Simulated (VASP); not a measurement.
Elastic constants (GPa) of a crystal from VASP with PBE GGA, VASP's PBE PAW potentials (set 64):

```json
[
 {"": "xx", "xx": "764.8", "yy": "105.3", "zz": "105.3", "yz": "0.0", "xz": "0.0", "xy": "0.0"},
 {"": "yy", "xx": "105.3", "yy": "764.8", "zz": "105.3", "yz": "0.0", "xz": "0.0", "xy": "0.0"},
 {"": "zz", "xx": "105.3", "yy": "105.3", "zz": "764.8", "yz": "0.0", "xz": "0.0", "xy": "0.0"},
 {"": "yz", "xx": "0.0", "yy": "0.0", "zz": "0.0", "yz": "182.5", "xz": "0.0", "xy": "0.0"},
 {"": "xz", "xx": "0.0", "yy": "0.0", "zz": "0.0", "yz": "0.0", "xz": "182.5", "xy": "0.0"},
 {"": "xy", "xx": "0.0", "yy": "0.0", "zz": "0.0", "yz": "0.0", "xz": "0.0", "xy": "182.5"}
]
```

Finite-difference elastic constants of metals are sensitive to mesh and smearing; shear constants can be off by tens of GPa.

Q: Work out the Voigt, Reuss and Hill moduli, Young's modulus and Poisson's ratio.

A: All eigenvalues are positive (smallest 182.5 GPa), so the crystal is stable. K_V = (C11+C22+C33+2(C12+C13+C23))/9 = (2294.4 + 2×315.9)/9 = 325.1 GPa; G_V = (2294.4 − 315.9 + 3×547.5)/15 = 241.4 GPa. From the compliances, K_R = 325.1 GPa and G_R = 222.2 GPa. Hill: K = 325.1 GPa, G = 231.8 GPa, E = 9KG/(3K+G) = 561.9 GPa, ν = (3K−2G)/(2(3K+G)) = 0.212. K/G = 1.40, below Pugh's 1.75; universal anisotropy A^U = 0.43.

Q: With a density of 14.27 g/cm³, what are the mean sound speeds?

A: v_l = √((K+4G/3)/ρ) = 6.67 km/s and v_t = √(G/ρ) = 4.03 km/s. The crystal is TaC (rock salt), cubic.

The compound is TaC in the rock salt structure. It was relaxed first. The electron count is odd and the run is not spin-polarised, which forces a metal.
